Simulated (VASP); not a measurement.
**The (1 0 0) face of Hf2Sb3Te in VASP**

Aim: model the (1 0 0) face of Hf2Sb3Te by a slab and find how far its highest filled level lies below the vacuum. The start is a computed cell from the Materials Project.

Program: VASP 6.6.1. Level of theory: r2SCAN with rVV10; plane waves and PAW (Hf, Te, Sb), in the first sound run; inputs show where later runs differ. Results are calculated unless marked as measured.

### 1. The starting structure

The structure is monoclinic, space group Cm (No. 8). The conventional cell has a = 10.663 Å, b = 3.692 Å, c = 8.751 Å, α = 90.00°, β = 119.06°, γ = 90.00°. Nearest to Hf lie 6 Sb at 2.99 to 3.04 Å and 2 Te at 3.00 Å and 1 Hf at 3.34 Å. Nearest to Hf lie 5 Sb at 2.99 to 3.04 Å and 3 Te at 3.01 to 3.08 Å and 1 Hf at 3.34 Å. Nearest to Te lie 5 Hf at 3.00 to 3.08 Å and 3 Sb at 3.42 to 3.49 Å. Sb has 5 Hf at 3.03 to 3.04 Å and 3 Te at 3.42 to 3.49 Å nearest. Sb has 3 Sb at 2.90 to 3.12 Å and 3 Hf at 2.99 to 3.03 Å nearest. Nearest to Sb lie 3 Sb at 2.90 to 3.12 Å and 3 Hf at 2.99 to 3.04 Å. Farther neighbours and most contacts between anions are not listed.

Coordinates:

```cif
data_structure
_symmetry_space_group_name_H-M 'P 1'
_symmetry_Int_Tables_number 1
_cell_length_a 5.6420
_cell_length_b 5.6420
_cell_length_c 8.7512
_cell_angle_alpha 117.321
_cell_angle_beta 117.321
_cell_angle_gamma 38.200
_cell_volume 150.58
loop_
_atom_site_label
_atom_site_type_symbol
_atom_site_fract_x
_atom_site_fract_y
_atom_site_fract_z
_atom_site_occupancy
Hf1 Hf 0.84498 0.84498 0.81313 1
Hf2 Hf 0.15475 0.15475 0.18921 1
Te3 Te 0.40800 0.40800 0.11278 1
Sb4 Sb 0.59256 0.59256 0.88406 1
Sb5 Sb 0.14557 0.14557 0.52933 1
Sb6 Sb 0.85413 0.85413 0.47148 1
```

### 2. The bulk reference

The surface energy counts from the bulk crystal, run with the slab's cutoff and functional on a dense mesh.

INCAR

```
SYSTEM = Hf2Sb3Te
PREC = Normal
ENCUT = 300
EDIFF = 1E-05
NELM = 120
ISMEAR = 0
SIGMA = 0.05
LREAL = Auto
ALGO = Normal
METAGGA = R2SCAN
LUSE_VDW = .TRUE.
IVDW_NL = 2
BPARAM = 11.95
CPARAM = 0.0093
LASPH = .TRUE.
NBANDS = 20
LORBIT = 11
LWAVE = .FALSE.
LCHARG = .FALSE.
KPAR = 4
```

POSCAR

```
Hf2Sb3Te
1.0
    5.3313715299     -1.8461445000      0.0000000000
    5.3313715299      1.8461445000      0.0000000000
   -4.2505310499      0.0000000000      7.6496381716
Hf Te Sb
2 1 3
Direct
    0.8449835000      0.8449835000      0.8131340000
    0.1547520000      0.1547520000      0.1892150000
    0.4080020000      0.4080020000      0.1127790000
    0.5925625000      0.5925625000      0.8840560000
    0.1455655000      0.1455655000      0.5293330000
    0.8541310000      0.8541310000      0.4714830000
```

KPOINTS

```
Automatic mesh
0
Gamma
10 10 5
0 0 0
```

The projector-augmented-wave data sets are Hf, Te and Sb (PBE family, release 64).

The run is started by

```sh
mpirun -np 4 vasp_std
```

What it wrote:

```text
[banner, memory and clock lines left out]
running    4 mpi-ranks, on    1 nodes
 distrk:  each k-point on    1 cores,    4 groups
 distr:  one band on    1 cores,    1 groups

 POSCAR found type information on POSCAR HfTeSb
 POSCAR found :  3 types and       6 ions
|                                                                             |
|               ----> ADVICE to this user running VASP <----                  |
|                                                                             |
|     You have switched on vdW-DFT.                                           |
|     This routine was written and supplied by Jiri Klimes. We recommend      |
|     that you carefully read and cite the following publications:            |
|       J. Klimes, D.R. Bowler, A. Michelides                                 |
|          J. Phys.: Cond Matt. 22 022201 (2010)                              |
|       J. Klimes, D.R. Bowler, A. Michelides                                 |
|          Phys. Rev. B. 83, 195131 (2011)                                    |
|     and references therein.                                                 |
|                                                                             |

|                                                                             |
|               ----> ADVICE to this user running VASP <----                  |
|                                                                             |
|     You have a (more or less) 'small supercell' and for smaller cells       |
|     it is recommended to use the reciprocal-space projection scheme!        |
|     The real-space optimization is not efficient for small cells and it     |
|     is also less accurate ...                                               |
|     Therefore, set LREAL=.FALSE. in the INCAR file.                         |
|                                                                             |

|                                                                             |
|               ----> ADVICE to this user running VASP <----                  |
|                                                                             |
|     You enforced a specific xc type in the INCAR file but a different       |
|     [... a line on the potential file left out ...]
|     I HOPE YOU KNOW WHAT YOU ARE DOING!                                     |
|                                                                             |

 LDA part: xc-table for (None), standard interpolation
 POSCAR, INCAR and KPOINTS ok, starting setup
 FFT: planning ... GRIDC
 FFT: planning ... GRID_SOFT
 FFT: planning ... GRID
 WAVECAR not read
 entering main loop
       N       E                     dE             d eps       ncg     rms          rms(c)
Total rVV10 correction in eV:      0.7327794    55.0926853
Total rVV10 correction in eV:      0.7327794    55.0926853
Total rVV10 correction in eV:      0.7327794    55.0926853
Total rVV10 correction in eV:      0.7327794    55.0926853
DAV:   1    -0.778986829711E+02   -0.77899E+02   -0.77034E+03  5640   0.769E+02
DAV:   2    -0.190367042074E+03   -0.11247E+03   -0.10895E+03  7352   0.155E+02
DAV:   3    -0.197258901747E+03   -0.68919E+01   -0.67431E+01  7260   0.412E+01
DAV:   4    -0.197427831746E+03   -0.16893E+00   -0.16804E+00  8480   0.649E+00
DAV:   5    -0.197430121763E+03   -0.22900E-02   -0.22886E-02  7544   0.754E-01    0.133E+01
Total rVV10 correction in eV:      0.7178423    55.0926848
Total rVV10 correction in eV:      0.7178423    55.0926848
Total rVV10 correction in eV:      0.7178423    55.0926848
Total rVV10 correction in eV:      0.7178423    55.0926848
DAV:   6    -0.195470513366E+03    0.19596E+01   -0.29195E+00  7940   0.748E+00    0.813E+00
Total rVV10 correction in eV:      0.7041193    55.0926848
Total rVV10 correction in eV:      0.7041193    55.0926848
Total rVV10 correction in eV:      0.7041193    55.0926848
Total rVV10 correction in eV:      0.7041193    55.0926848
DAV:   7    -0.195449758758E+03    0.20755E-01   -0.57684E-01  7252   0.382E+00    0.186E+00
Total rVV10 correction in eV:      0.7011321    55.0926849
Total rVV10 correction in eV:      0.7011321    55.0926849
Total rVV10 correction in eV:      0.7011321    55.0926849
Total rVV10 correction in eV:      0.7011321    55.0926849
DAV:   8    -0.195454643471E+03   -0.48847E-02   -0.10332E-01  8032   0.155E+00    0.748E-01
Total rVV10 correction in eV:      0.7009935    55.0926849
Total rVV10 correction in eV:      0.7009935    55.0926849
Total rVV10 correction in eV:      0.7009935    55.0926849
Total rVV10 correction in eV:      0.7009935    55.0926849
DAV:   9    -0.195454074928E+03    0.56854E-03   -0.12703E-02  7888   0.521E-01    0.478E-01
Total rVV10 correction in eV:      0.7010554    55.0926849
Total rVV10 correction in eV:      0.7010554    55.0926849
Total rVV10 correction in eV:      0.7010554    55.0926849
Total rVV10 correction in eV:      0.7010554    55.0926849
DAV:  10    -0.195454424726E+03   -0.34980E-03   -0.34234E-03  7848   0.296E-01    0.164E-01
Total rVV10 correction in eV:      0.7012112    55.0926848
Total rVV10 correction in eV:      0.7012112    55.0926848
Total rVV10 correction in eV:      0.7012112    55.0926848
Total rVV10 correction in eV:      0.7012112    55.0926848
DAV:  11    -0.195454471707E+03   -0.46981E-04   -0.83370E-04  8056   0.143E-01    0.607E-02
Total rVV10 correction in eV:      0.7013221    55.0926848
Total rVV10 correction in eV:      0.7013221    55.0926848
Total rVV10 correction in eV:      0.7013221    55.0926848
Total rVV10 correction in eV:      0.7013221    55.0926848
DAV:  12    -0.195454499583E+03   -0.27876E-04   -0.11242E-04  6776   0.594E-02    0.314E-02
Total rVV10 correction in eV:      0.7013642    55.0926848
Total rVV10 correction in eV:      0.7013642    55.0926848
Total rVV10 correction in eV:      0.7013642    55.0926848
Total rVV10 correction in eV:      0.7013642    55.0926848
DAV:  13    -0.195454504649E+03   -0.50657E-05   -0.18889E-05  4684   0.247E-02
Total rVV10 correction in eV:      0.7013661    55.0926848
Total rVV10 correction in eV:      0.7013661    55.0926848
Total rVV10 correction in eV:      0.7013661    55.0926848
Total rVV10 correction in eV:      0.7013661    55.0926848
Total rVV10 correction in eV:      0.7013648    55.0926848
Total rVV10 correction in eV:      0.7013648    55.0926848
Total rVV10 correction in eV:      0.7013648    55.0926848
Total rVV10 correction in eV:      0.7013648    55.0926848
   1 F= -.19545450E+03 E0= -.19545262E+03  d E =-.376692E-02
```

Wall time 2 min (4 MPI ranks of Intel Xeon Platinum 8259CL at 2.50GHz (Skylake/Cascade Lake), shared host); peak memory 1.3 GiB; 8 min of CPU time.

Lines that name or quote the potential files are left out of all logs, and their timing lines are given in words.

Parts of OUTCAR (step 2):

```text
ion  position               nearest neighbor table
   1  0.845  0.845  0.813-   5 2.99   5 2.99   3 3.00   3 3.00   4 3.03   4 3.03   6 3.04   4 3.04
                             2 3.34
   2  0.155  0.155  0.189-   6 2.99   6 2.99   3 3.01   3 3.01   5 3.03   4 3.04   4 3.04   3 3.08
                             1 3.34
   3  0.408  0.408  0.113-   1 3.00   1 3.00   2 3.01   2 3.01   2 3.08   4 3.42   4 3.49   4 3.49

  LATTYP: Found a base centered monoclinic cell.
 ALAT       =    10.6627430598
 B/A-ratio  =     0.3462794685
 C/A-ratio  =     0.8207294502
 COS(beta)  =    -0.4857068533

 Subroutine GETGRP returns: Found  2 space group operations
 (whereof  2 operations were pure point group operations)

The static configuration has the point symmetry C_1h.

 Found    141 irreducible k-points:

   k-points           NKPTS =    141   k-points in BZ     NKDIM =    141   number of bands    NBANDS=     20

   dimension x,y,z NGX =    24 NGY =   24 NGZ =   40
   dimension x,y,z NGXF=    48 NGYF=   48 NGZF=   80

   ENCUT  =  300.0 eV  22.05 Ry    4.70 a.u.   7.97  7.97 12.36*2*pi/ulx,y,z

   NELECT =      29.0000    total number of electrons

 k-points in reciprocal lattice and weights: Automatic mesh
   0.00000000  0.00000000  0.00000000       0.002
   0.10000000  0.00000000  0.00000000       0.008
   0.20000000  0.00000000  0.00000000       0.008
   0.30000000  0.00000000  0.00000000       0.008
   0.40000000  0.00000000 -0.00000000       0.008
   0.50000000  0.00000000  0.00000000       0.004
   0.10000000  0.10000000  0.00000000       0.004
   0.20000000  0.10000000  0.00000000       0.008
   0.30000000  0.10000000 -0.00000000       0.008
[...]
-0.10000000 -0.20000000  0.40000000       0.008
  -0.10000000 -0.10000000  0.40000000       0.004

 average (electrostatic) potential at core
       1 -39.6374       2 -39.6969       3 -92.1641       4 -89.6600       5 -90.1436
       6 -90.1193

 E-fermi :   7.2351

 k-point     1 :       0.0000    0.0000    0.0000
  band No.  band energies     occupation
    ...
     10       5.7665      2.00000
     11       5.9427      2.00000
     12       6.6839      2.00000
     13       6.7502      2.00000
     14       6.9731      2.00000
     15       7.2722      0.29402
     16       9.2419      0.00000
     17       9.3025      0.00000
     18       9.5780      0.00000
     19       9.6941      0.00000
    ...

 k-point     2 :       0.1000    0.0000    0.0000
  band No.  band energies     occupation
    ...
     11       5.8405      2.00000
     12       6.3281      2.00000
     13       6.6934      2.00000
     14       6.8020      2.00000
     15       6.9123      2.00000
     16       9.0394      0.00000
     17       9.3257      0.00000
     18       9.5955      0.00000
     19       9.7236      0.00000
     20      10.3424      0.00000

 k-point     3 :       0.2000    0.0000    0.0000
  band No.  band energies     occupation
    ...
     11       5.5441      2.00000
     12       5.6626      2.00000
     13       6.2652      2.00000
     14       6.4882      2.00000
     15       6.7251      2.00000
     16       8.6021      0.00000
     17       9.2775      0.00000
     18       9.7124      0.00000
     19      10.0372      0.00000
     20      10.2672      0.00000

  Total       -3.0454363     -1.6416903     -2.8212317      0.0000000      0.0000000      0.0653123
  in kB      -32.4029513    -17.4673205    -30.0174507      0.0000000      0.0000000      0.6949120
  external PRESSURE =     -26.6292408 kB  Pullay stress =       0.0000000 kB

  energy-cutoff  :      300.00
  volume of cell :      150.58
      direct lattice vectors                 reciprocal lattice vectors
     5.331371530 -1.846144500  0.000000000     0.093784498 -0.270834704  0.052111474
     5.331371530  1.846144500  0.000000000     0.093784498  0.270834704  0.052111474
    -4.250531050  0.000000000  7.649638172     0.000000000  0.000000000  0.130725137

 POSITION                                       TOTAL-FORCE (eV/Angst)
 -----------------------------------------------------------------------------------
      5.55359      0.00000      6.22018         0.091837      0.000000     -0.090740
      0.84582      0.00000      1.44743         0.009672      0.000000      0.009865
      3.87105      0.00000      0.86272         0.092256      0.000000     -0.156166
      2.56063      0.00000      6.76271        -0.146822      0.000000      0.180430
     -0.69782      0.00000      4.04921         0.133856      0.000000      0.097875
      7.10333      0.00000      3.60667        -0.180798      0.000000     -0.041264
 -----------------------------------------------------------------------------------
    total drift:                               -0.034233      0.000000     -0.004934

  FREE ENERGIE OF THE ION-ELECTRON SYSTEM (eV)
  ---------------------------------------------------
  free  energy   TOTEN  =      -195.4545046491 eV

  energy  without entropy=     -195.4507377249  energy(sigma->0) =     -195.45262119

 total charge
# of ion       s       p       d       tot
------------------------------------------
    1        0.375   0.470   2.004   2.849
    2        0.377   0.462   1.998   2.837
    3        1.364   2.056   0.058   3.478
    4        1.123   1.316   0.037   2.476
    5        1.141   1.258   0.044   2.443
    6        1.140   1.260   0.044   2.444
--------------------------------------------------
tot          5.520   6.822   4.186  16.528

[... 3 further parts left out ...]
```

This run has no spin polarisation. Its electron count is odd, so without a moment it is a metal by construction. The PAW data sets were made with PBE, which is usual practice but a small mismatch for other functionals. The data set Hf keeps the semicore shell frozen, which is cheaper and a little less accurate.

This step gave:

```
electronic cycles                               : 13
electrons                                       : 29
free energy (TOTEN)                             : -195.4545 eV
energy at zero smearing                         : -195.4526 eV
Fermi energy                                    : 7.235 eV
labelled metallic, from the levels on this mesh : yes
```

Force by atom:

```csv
atom,x (eV/Å),y (eV/Å),z (eV/Å),size
Hf1,0.092,0.000,-0.091,0.129
Hf2,0.010,0.000,0.010,0.014
Te3,0.092,0.000,-0.156,0.181
Sb4,-0.147,0.000,0.180,0.233
Sb5,0.134,0.000,0.098,0.166
Sb6,-0.181,0.000,-0.041,0.185
```

The bulk cell was not relaxed and keeps forces of up to 0.23 eV/Å. A relaxed slab gains this strain too, so surface energies counted from it come out too low.

Energy at zero smearing: -195.45262 eV.

(Part 1 of 5 ends here.)

[Lines on the potential files, build, host, timing and source positions are cut from VASP's logs without a mark.]

[Logs are printed without paths, hosts, clocks, repeated set-up lines and the standing remarks that a program may print on its own settings, such as how far it seeks lower states.]

[Hosts, paths, dates, database ids (printed as entryN), source tags and the programs' standing remarks are cut or masked in the printed files.]

[In band tables of VASP the shares of atoms and orbitals are scaled to a sum of 1 inside the atoms' spheres.]

[Runs that stopped without an error message from VASP are left out.]
